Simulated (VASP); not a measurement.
These are r2SCAN meta-GGA, VASP's PBE PAW potentials (set 64) (plane waves; VASP) values and carry that method's errors.

Gaps are without spin-orbit coupling.

The volume per atom is 27.83 Å³/atom, the band gap (over mesh and band path) is 2.62 eV and the smallest direct gap (over mesh and band path) comes out as 2.72 eV.

**Question.** Which relaxed crystal gives these values?
A. CdS, F-43m (216)
B. InSe, P6_3/mmc (194)
C. SiO2, P3_121 (152)
D. MnBr2, P-3m1 (164)

**Answer.** D, MnBr2, P-3m1 (164), run in ferromagnetic order (5 μB per Mn); the real crystal orders antiferromagnetically at low temperature.
